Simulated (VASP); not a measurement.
# MnF2 with PBE + U: from relaxation to properties, part 4 of 13

Aim: relax MnF2 with PBE + U, compute its properties on that cell and hold them against experiment. The start is a cell from a database of measured crystal structures.

VASP 6.6.1, plane waves and PAW; the level of theory is named at each step.

So far, gap on the k-mesh (eV): step 2 (magnetic order: ferromagnetic) 2.75; step 3 (magnetic order: antiferromagnetic within the cell) 3.86.

### Step 5. Magnetic order: antiferromagnetic, q = (1/2, 1/2, 1/2)

Level of this step: PBE, DFT+U (Mn d 5 eV), spin-polarised from an antiferromagnetic start; plane waves and PAW (Mn_pv, F) (VASP).

Next, a pattern with opposite moments, which needs a doubled cell; q is given in the reciprocal vectors of the primitive cell.

Contents of INCAR:

```
SYSTEM = MnF2
PREC = Accurate
ENCUT = 520
EDIFF = 1E-06
NELM = 100
ISMEAR = 0
SIGMA = 0.05
LREAL = .FALSE.
ALGO = Normal
GGA = PE
NBANDS = 72
ISPIN = 2
MAGMOM = 4 -4 4 -4 0 0 0 0 0 0 0 0
LDAU = .TRUE.
LDAUTYPE = 2
LDAUL = 2 -1
LDAUU = 5 0
LDAUJ = 0 0
LDAUPRINT = 1
LASPH = .TRUE.
LMAXMIX = 4
LORBIT = 11
LWAVE = .FALSE.
LCHARG = .FALSE.
KPAR = 8
ISIF = 2
```

Contents of POSCAR:

```
MnF2
1.0
   -4.8738000000      0.0000000000     -3.3107000000
    0.0000000000     -4.8738000000      3.3107000000
    0.0000000000      4.8738000000      3.3107000000
Mn F
4 8
Direct
    0.0000000000      0.0000000000      0.0000000000
    0.0000000000      0.5000000000      0.5000000000
    0.5000000000      0.7500000000      0.2500000000
    0.5000000000      0.2500000000      0.7500000000
    0.6947000000      0.6947000000      0.0000000000
    0.6947000000      0.1947000000      0.5000000000
    0.8053000000      0.7500000000      0.5553000000
    0.8053000000      0.2500000000      0.0553000000
    0.3053000000      0.3053000000      0.0000000000
    0.3053000000      0.8053000000      0.5000000000
    0.1947000000      0.7500000000      0.9447000000
    0.1947000000      0.2500000000      0.4447000000
```

Contents of KPOINTS:

```
Automatic mesh
0
Gamma
5 5 5
0 0 0
```

The projector-augmented-wave data sets are Mn_pv and F (PBE family, release 64).

The run is started by

```
$ mpirun -np 8 vasp_std
```

What it wrote:

```text
[... set-up lines as in an earlier step ...]
 entering main loop
       N       E                     dE             d eps       ncg     rms          rms(c)
DAV:   1     0.152953788170E+04    0.15295E+04   -0.59426E+04  5360   0.171E+03
DAV:   2     0.107422717786E+03   -0.14221E+04   -0.13086E+04  5312   0.517E+02
DAV:   3    -0.671191651367E+02   -0.17454E+03   -0.17131E+03  5672   0.193E+02
DAV:   4    -0.722910864881E+02   -0.51719E+01   -0.51511E+01  5792   0.349E+01
DAV:   5    -0.723533115243E+02   -0.62225E-01   -0.62210E-01  5632   0.431E+00    0.321E+01
DAV:   6    -0.717591240405E+02    0.59419E+00   -0.46170E+01  6168   0.370E+01    0.238E+01
DAV:   7    -0.742185919884E+02   -0.24595E+01   -0.52234E+00  5608   0.189E+01    0.140E+01
DAV:   8    -0.731928497919E+02    0.10257E+01   -0.11200E+00  6552   0.972E+00    0.112E+01
DAV:   9    -0.749729196198E+02   -0.17801E+01   -0.26189E-01  5616   0.525E+00    0.115E+00
DAV:  10    -0.750069885475E+02   -0.34069E-01   -0.91739E-02  6016   0.150E+00    0.569E-01
DAV:  11    -0.750078542870E+02   -0.86574E-03   -0.47903E-03  5552   0.467E-01    0.362E-01
DAV:  12    -0.750076392492E+02    0.21504E-03   -0.41471E-03  5664   0.489E-01    0.216E-01
DAV:  13    -0.750079205509E+02   -0.28130E-03   -0.10830E-03  5752   0.159E-01    0.909E-02
DAV:  14    -0.750078846043E+02    0.35947E-04   -0.17409E-04  5600   0.866E-02    0.632E-02
DAV:  15    -0.750078933565E+02   -0.87523E-05   -0.25830E-05  5488   0.243E-02    0.209E-02
DAV:  16    -0.750078949204E+02   -0.15639E-05   -0.47110E-06  5152   0.161E-02    0.219E-03
DAV:  17    -0.750078958367E+02   -0.91627E-06   -0.11840E-06  3600   0.576E-03
   1 F= -.75007896E+02 E0= -.75007896E+02  d E =-.616138E-18  mag=    -0.0000
```

The job ended after 56 s (8 MPI ranks of AMD EPYC 9R45, shared host; peak memory 4.5 GiB).

Parts of OUTCAR (step 5):

```text
   ENCUT  =  520.0 eV  38.22 Ry    6.18 a.u.  10.96 10.96 10.96*2*pi/ulx,y,z

   NELECT =     108.0000    total number of electrons

atom =   1  type =  1  l = 2

 onsite density matrix

spin component  1

  0.9728  0.0000 -0.0192  0.0000  0.0000
  0.0000  0.9679 -0.0000 -0.0166 -0.0000
 -0.0192 -0.0000  0.9627 -0.0000  0.0000
  0.0000 -0.0166 -0.0000  0.9679  0.0000
  0.0000 -0.0000  0.0000  0.0000  0.9511

spin component  2

  0.0420 -0.0000 -0.0231 -0.0000 -0.0000
 -0.0000  0.0340  0.0000 -0.0204  0.0000
 -0.0231  0.0000  0.0283  0.0000 -0.0000
 -0.0000 -0.0204  0.0000  0.0340 -0.0000
 -0.0000  0.0000 -0.0000 -0.0000  0.0123

 occupancies and eigenvectors

  o =  0.0110  v =  0.0000  0.0000  0.0000  0.0000  0.0000  0.5984 -0.0000  0.8012  0.0000  0.0000      0.0000  0.0000  0.0000  0.0000  0.0000  0.0000  0.0000  0.0000  0.0000  0.0000
  o =  0.0123  v =  0.0000  0.0000  0.0000  0.0000  0.0000  0.0000  0.0000  0.0000  0.0000 -1.0000      0.0000  0.0000  0.0000  0.0000  0.0000  0.0000  0.0000  0.0000  0.0000  0.0000
  o =  0.0136  v =  0.0000  0.0000  0.0000  0.0000  0.0000  0.0000 -0.7071  0.0000 -0.7071 -0.0000      0.0000  0.0000  0.0000  0.0000  0.0000  0.0000  0.0000  0.0000  0.0000  0.0000
  o =  0.0543  v =  0.0000  0.0000  0.0000  0.0000  0.0000  0.0000  0.7071  0.0000 -0.7071  0.0000      0.0000  0.0000  0.0000  0.0000  0.0000  0.0000  0.0000  0.0000  0.0000  0.0000
  o =  0.0593  v =  0.0000  0.0000  0.0000  0.0000  0.0000 -0.8012  0.0000  0.5984  0.0000 -0.0000      0.0000  0.0000  0.0000  0.0000  0.0000  0.0000  0.0000  0.0000  0.0000  0.0000
  o =  0.9479  v = -0.6106 -0.0000 -0.7920  0.0000  0.0000  0.0000  0.0000  0.0000  0.0000  0.0000      0.0000  0.0000  0.0000  0.0000  0.0000  0.0000  0.0000  0.0000  0.0000  0.0000
  o =  0.9511  v = -0.0000  0.0000 -0.0000  0.0000 -1.0000  0.0000  0.0000  0.0000  0.0000  0.0000      0.0000  0.0000  0.0000  0.0000  0.0000  0.0000  0.0000  0.0000  0.0000  0.0000
  o =  0.9513  v =  0.0000  0.7071  0.0000  0.7071  0.0000  0.0000  0.0000  0.0000  0.0000  0.0000      0.0000  0.0000  0.0000  0.0000  0.0000  0.0000  0.0000  0.0000  0.0000  0.0000
  o =  0.9845  v =  0.0000  0.7071 -0.0000 -0.7071  0.0000  0.0000  0.0000  0.0000  0.0000  0.0000      0.0000  0.0000  0.0000  0.0000  0.0000  0.0000  0.0000  0.0000  0.0000  0.0000
  o =  0.9876  v = -0.7920 -0.0000  0.6106 -0.0000  0.0000  0.0000  0.0000  0.0000  0.0000  0.0000      0.0000  0.0000  0.0000  0.0000  0.0000  0.0000  0.0000  0.0000  0.0000  0.0000

atom =   2  type =  1  l = 2

 onsite density matrix

spin component  1

  0.0420 -0.0000 -0.0231 -0.0000 -0.0000
 -0.0000  0.0340 -0.0000 -0.0204 -0.0000
 -0.0231 -0.0000  0.0283 -0.0000 -0.0000
 -0.0000 -0.0204 -0.0000  0.0340 -0.0000
 -0.0000 -0.0000 -0.0000 -0.0000  0.0123

spin component  2

  0.9728  0.0000 -0.0192  0.0000  0.0000
  0.0000  0.9679  0.0000 -0.0166  0.0000
 -0.0192  0.0000  0.9627  0.0000  0.0000
  0.0000 -0.0166  0.0000  0.9679  0.0000
  0.0000  0.0000  0.0000  0.0000  0.9511

 occupancies and eigenvectors

  o =  0.0110  v =  0.5984  0.0000  0.8012  0.0000  0.0000  0.0000  0.0000  0.0000  0.0000  0.0000      0.0000  0.0000  0.0000  0.0000  0.0000  0.0000  0.0000  0.0000  0.0000  0.0000
  o =  0.0123  v =  0.0000 -0.0000  0.0000 -0.0000 -1.0000  0.0000  0.0000  0.0000  0.0000  0.0000      0.0000  0.0000  0.0000  0.0000  0.0000  0.0000  0.0000  0.0000  0.0000  0.0000
  o =  0.0136  v =  0.0000 -0.7071  0.0000 -0.7071  0.0000  0.0000  0.0000  0.0000  0.0000  0.0000      0.0000  0.0000  0.0000  0.0000  0.0000  0.0000  0.0000  0.0000  0.0000  0.0000
  o =  0.0543  v = -0.0000  0.7071  0.0000 -0.7071 -0.0000  0.0000  0.0000  0.0000  0.0000  0.0000      0.0000  0.0000  0.0000  0.0000  0.0000  0.0000  0.0000  0.0000  0.0000  0.0000
  o =  0.0593  v = -0.8012 -0.0000  0.5984  0.0000 -0.0000  0.0000  0.0000  0.0000  0.0000  0.0000      0.0000  0.0000  0.0000  0.0000  0.0000  0.0000  0.0000  0.0000  0.0000  0.0000
[...]
o =  0.0543  v =  0.0000 -0.7071  0.0000 -0.7071  0.0000  0.0000  0.0000  0.0000  0.0000  0.0000      0.0000  0.0000  0.0000  0.0000  0.0000  0.0000  0.0000  0.0000  0.0000  0.0000
  o =  0.0593  v = -0.8012 -0.0000 -0.5984 -0.0000  0.0000  0.0000  0.0000  0.0000  0.0000  0.0000      0.0000  0.0000  0.0000  0.0000  0.0000  0.0000  0.0000  0.0000  0.0000  0.0000
  o =  0.9479  v =  0.0000  0.0000  0.0000  0.0000  0.0000  0.6106 -0.0000 -0.7920  0.0000  0.0000      0.0000  0.0000  0.0000  0.0000  0.0000  0.0000  0.0000  0.0000  0.0000  0.0000
  o =  0.9511  v =  0.0000  0.0000  0.0000  0.0000  0.0000 -0.0000 -0.0000  0.0000  0.0000  1.0000      0.0000  0.0000  0.0000  0.0000  0.0000  0.0000  0.0000  0.0000  0.0000  0.0000
  o =  0.9513  v =  0.0000  0.0000  0.0000  0.0000  0.0000  0.0000  0.7071 -0.0000 -0.7071  0.0000      0.0000  0.0000  0.0000  0.0000  0.0000  0.0000  0.0000  0.0000  0.0000  0.0000
  o =  0.9845  v =  0.0000  0.0000  0.0000  0.0000  0.0000  0.0000  0.7071  0.0000  0.7071  0.0000      0.0000  0.0000  0.0000  0.0000  0.0000  0.0000  0.0000  0.0000  0.0000  0.0000
  o =  0.9876  v =  0.0000  0.0000  0.0000  0.0000  0.0000 -0.7920  0.0000 -0.6106  0.0000 -0.0000      0.0000  0.0000  0.0000  0.0000  0.0000  0.0000  0.0000  0.0000  0.0000  0.0000

 E-fermi :   1.6251

 spin component 1
 k-point     1 :       0.0000    0.0000    0.0000
  band No.  band energies     occupation
    ...
     50      -0.2221      1.00000
     51       0.2843      1.00000
     52       0.8296      1.00000
     53       0.8296      1.00000
     54       1.2577      1.00000
     55       4.9871      0.00000
     56       7.5545      0.00000
     57       7.8168      0.00000
     58       7.8644      0.00000
     59       7.8644      0.00000
    ...

 k-point     2 :       0.2000    0.0000    0.0000
  band No.  band energies     occupation
    ...
     50      -0.2022      1.00000
     51       0.3051      1.00000
     52       0.7013      1.00000
     53       0.9382      1.00000
     54       1.3173      1.00000
     55       5.4419      0.00000
     56       7.5729      0.00000
     57       7.7630      0.00000
     58       7.8288      0.00000
     59       7.8410      0.00000
    ...

  Total        4.6756079      4.6756079      5.2540973     -0.0000000      0.0000000      0.0000000
  in kB       47.6281196     47.6281196     53.5209069     -0.0000000      0.0000000      0.0000000
  external PRESSURE =      49.5923821 kB  Pullay stress =       0.0000000 kB

 POSITION                                       TOTAL-FORCE (eV/Angst)
 -----------------------------------------------------------------------------------
      0.00000      0.00000      0.00000        -0.000000      0.000000      0.030899
      0.00000      0.00000      3.31070        -0.000000      0.000000      0.030899
     -2.43690     -2.43690      1.65535         0.000000      0.000000      0.030899
     -2.43690      2.43690      1.65535         0.000000      0.000000      0.030899
     -3.38583     -3.38583      0.00000        -0.048751     -0.048751     -0.015450
     -3.38583      1.48797      0.00000        -0.048751     -0.048751     -0.015450
     -3.92487     -0.94893      1.65535         0.048751     -0.048751     -0.015450
     -3.92487     -0.94893     -1.65535         0.048751     -0.048751     -0.015450
     -1.48797     -1.48797      0.00000         0.048751      0.048751     -0.015450
     -1.48797     -1.48797      3.31070         0.048751      0.048751     -0.015450
     -0.94893      0.94893      4.96605        -0.048751      0.048751     -0.015450
     -0.94893      0.94893      1.65535        -0.048751      0.048751     -0.015450
 -----------------------------------------------------------------------------------
    total drift:                               -0.000000      0.000000     -0.000166

  FREE ENERGIE OF THE ION-ELECTRON SYSTEM (eV)
  ---------------------------------------------------
  free  energy   TOTEN  =       -75.0078958367 eV

  energy  without entropy=      -75.0078958367  energy(sigma->0) =      -75.00789584

 magnetization (x)
# of ion       s       p       d       tot
------------------------------------------
    1        0.020   0.019   4.662   4.701
    2       -0.020  -0.019  -4.662  -4.701
    3        0.020   0.019   4.662   4.701
    4       -0.020  -0.019  -4.662  -4.701
    5        0.002   0.015   0.000   0.017
    6       -0.002  -0.015   0.000  -0.017
    7        0.002   0.015   0.000   0.017
    8       -0.002  -0.015   0.000  -0.017
    9        0.002   0.015   0.000   0.017
   10       -0.002  -0.015   0.000  -0.017
   11        0.002   0.015   0.000   0.017
   12       -0.002  -0.015   0.000  -0.017
--------------------------------------------------
tot          0.000   0.000   0.000   0.000

[... 3 parts as in an earlier step ...]

[... 13 further parts left out ...]
```

This step gave:

* free energy (TOTEN): -75.0079 eV
* Fermi energy: 1.625 eV
* pressure: 4.959 GPa
* valence top at k: 0.2, 0.2, 0
* gap on the k-mesh: 3.665 eV
* least direct gap on the k-mesh: 3.729 eV

The energy lies -2.6 meV an atom from the first pattern. The run ends antiferromagnetic with a largest moment of 4.70 μB, and the mesh shows a gap of 3.66 eV.

(Part 4 of 13 ends here.)

[Lines on the potential files, build, host, timing and source positions are cut from VASP's logs without a mark.]

[Logs are printed without paths, hosts, clocks, repeated set-up lines and the standing remarks that a program may print on its own settings, such as how far it seeks lower states.]

[Hosts, paths, dates, database ids (printed as entryN), source tags and the programs' standing remarks are cut or masked in the printed files.]

[A measured line is paired with the nearest computed mode of its activity, which favours agreement.]

[In band tables of VASP the shares of atoms and orbitals are scaled to a sum of 1 inside the atoms' spheres.]
